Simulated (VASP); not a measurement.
These are LDA (Ceperley-Alder, Perdew-Zunger), VASP's LDA PAW potentials (set 64) (plane waves; VASP) values and carry that method's errors.

VASP input:

**INCAR**
```
# general
SYSTEM  =PbTe
PREC    =Accurate
ENCUT   =400   # plane-wave cut-off (eV)
LREAL   =.False.   # projection in real space or not
LASPH   =.True.   # aspherical one-centre terms

# electronic loop
EDIFF   =1E-8   # SCF stop (eV)
NELM    =100   # most electronic steps
ALGO    =Normal   # blocked Davidson
LMAXMIX =4

# smearing
ISMEAR  =0   # Gaussian
SIGMA   =0.01   # width (eV)

# output
LWAVE   =.False.
LCHARG  =.False.

# other
LEPSILON=.True.
```

File KPOINTS:
```
Automatic mesh
0
Gamma
7 7 7
0 0 0
```

### POSCAR
```
PbTe
1
    0.0000000000     3.1915908008     3.1915908008
    3.1915908008     0.0000000000     3.1915908008
    3.1915908008     3.1915908008     0.0000000000
Te Pb
1 1
Direct
  0.5000000000   0.5000000000   0.5000000000
  0.0000000000   0.0000000000   0.0000000000
```

POTCAR, in this order: Te Pb_d (LDA.64 set). Program: vasp_std.

Output of the run:

OUTCAR:
```
 ion  position               nearest neighbor table
   1  0.500  0.500  0.500-   2 3.19   2 3.19   2 3.19   2 3.19   2 3.19   2 3.19
   2  0.000  0.000  0.000-   1 3.19   1 3.19   1 3.19   1 3.19   1 3.19   1 3.19
  LATTYP: Found a face centered cubic cell.
 ALAT       =     6.3831816016
 Subroutine PRICEL returns:
 Original cell was already a primitive cell.
 Subroutine GETGRP returns: Found 48 space group operations
The static configuration has the point symmetry O_h .
The dynamic configuration has the point symmetry O_h .
 Subroutine INISYM returns: Found 48 space group operations
 Subroutine IBZKPT returns following result:
 Found     20 irreducible k-points:

 Following reciprocal coordinates:
            Coordinates               Weight
  0.000000  0.000000  0.000000      1.000000
  0.142857  0.000000  0.000000      8.000000
  0.285714  0.000000  0.000000      8.000000
  0.428571  0.000000  0.000000      8.000000
  0.142857  0.142857  0.000000      6.000000
  0.285714  0.142857  0.000000     24.000000
  0.428571  0.142857  0.000000     24.000000
 -0.428571  0.142857  0.000000     24.000000
 -0.285714  0.142857  0.000000     24.000000
 -0.142857  0.142857  0.000000     12.000000
  0.285714  0.285714  0.000000      6.000000
  0.428571  0.285714  0.000000     24.000000
 -0.428571  0.285714  0.000000     24.000000
 -0.285714  0.285714  0.000000     12.000000
  0.428571  0.428571  0.000000      6.000000
 -0.428571  0.428571  0.000000     12.000000
  0.428571  0.285714  0.142857     24.000000
 -0.428571  0.285714  0.142857     48.000000
 -0.428571  0.428571  0.142857     24.000000
 -0.285714  0.428571  0.142857     24.000000
 Subroutine IBZKPT_HF returns following result:
   k-points           NKPTS =     20   k-points in BZ     NKDIM =     20   number of bands    NBANDS=     14
   number of dos      NEDOS =    301   number of ions     NIONS =      2
   total plane-waves  NPLWV =  27000
   dimension x,y,z NGX =    30 NGY =   30 NGZ =   30
   dimension x,y,z NGXF=    60 NGYF=   60 NGZF=   60
   ions per type =               1   1
   PREC   = accura    normal or accurate (medium, high low for compatibility)
   ISTART =      0    job   : 0-new  1-cont  2-samecut
   ICHARG =      2    charge: 1-file 2-atom 10-const
   ISPIN  =      1    spin polarized calculation?
   LNONCOLLINEAR =      F non collinear calculations
   LSORBIT =      F    spin-orbit coupling
   INIWAV =      1    electr: 0-lowe 1-rand  2-diag
   ENCUT  =  400.0 eV  29.40 Ry    5.42 a.u.   7.36  7.36  7.36*2*pi/ulx,y,z
   NELM   =    100;   NELMIN=  2; NELMDL= -5     # of ELM steps
   EDIFF  = 0.1E-07   stopping-criterion for ELM
   LREAL  =      F    real-space projection
   NLSPLINE    = F    spline interpolate recip. space projectors
   LMAXMIX     =    4 max onsite mixed and CHGCAR
   VOSKOWN=      0    Vosko Wilk Nusair interpolation
   EDIFFG = 0.1E-06   stopping-criterion for IOM
   NSW    =      0    number of steps for IOM
   NBLOCK =      1;   KBLOCK =      1    inner block; outer block
   IBRION =     -1    ionic relax: 0-MD 1-quasi-New 2-CG
   NFREE  =      0    steps in history (QN), initial steepest desc. (CG)
   ISIF   =      2    stress and relaxation
   ISYM   =      2    0-nonsym 1-usesym 2-fastsym
   TEIN   =    0.0    initial temperature
   TEBEG  =    0.0;   TEEND  =   0.0 temperature during run
   SMASS  =  -3.00    Nose mass-parameter (am)
   PSTRESS=    0.0 pullay stress
   NELECT =      20.0000    total number of electrons
   EFERMI =   0.00;   METHOD = LEGACY
   ISMEAR =     0;   SIGMA  =   0.01  broadening in eV -4-tet -1-fermi 0-gaus
   IALGO  =     38    algorithm
   LDIAG  =      T    sub-space diagonalisation (order eigenvalues)
   IMIX   =      4    mixing-type and parameters
     AMIX     =   0.40;   BMIX     =  1.00
...
```

### OUTCAR
```


 HEAD OF MICROSCOPIC STATIC DIELECTRIC TENSOR (INDEPENDENT PARTICLE, excluding Hartree and local field effects)
 ------------------------------------------------------
          32.484698     0.000000    -0.000000
          -0.000000    32.484698     0.000000
           0.000000     0.000000    32.484698
 ------------------------------------------------------

 MACROSCOPIC STATIC DIELECTRIC TENSOR (including local field effects in DFT)
 ------------------------------------------------------
          31.276322     0.000000    -0.000000
           0.000000    31.276322    -0.000000
           0.000000     0.000000    31.276322
 ------------------------------------------------------

 PIEZOELECTRIC TENSOR (including local field effects)  for field in x, y, z        (e  Angst)
          XX          YY          ZZ          XY          YZ          ZX
  --------------------------------------------------------------------------------
  x     0.00000     0.00000     0.00000     0.00000     0.00000     0.00000
  y     0.00000     0.00000     0.00000     0.00000     0.00000     0.00000
  z     0.00000     0.00000     0.00000     0.00000     0.00000     0.00000

 PIEZOELECTRIC TENSOR (including local field effects)  for field in x, y, z        (C/m^2)
          XX          YY          ZZ          XY          YZ          ZX
  --------------------------------------------------------------------------------
  x     0.00000     0.00000     0.00000     0.00000     0.00000     0.00000
  y     0.00000     0.00000     0.00000     0.00000     0.00000     0.00000
  z     0.00000     0.00000     0.00000     0.00000     0.00000     0.00000

 BORN EFFECTIVE CHARGES (including local field effects) (in |e|, cummulative output)
 ---------------------------------------------------------------------------------
 ion    1
    1    -5.75776     0.00000     0.00000
    2     0.00000    -5.75776     0.00000
    3     0.00000     0.00000    -5.75776
 ion    2
    1     5.75776     0.00000     0.00000
    2     0.00000     5.75776     0.00000
    3     0.00000     0.00000     5.75776
```
(Selected blocks of OUTCAR.)

The dielectric response may not be converged in the k-mesh: the 7×7×7 mesh misses the L point, where PbTe has its smallest gap. Spin–orbit coupling, which changes the gap of PbTe strongly, is left out.

The compound is PbTe in the rock salt structure. It was relaxed first.
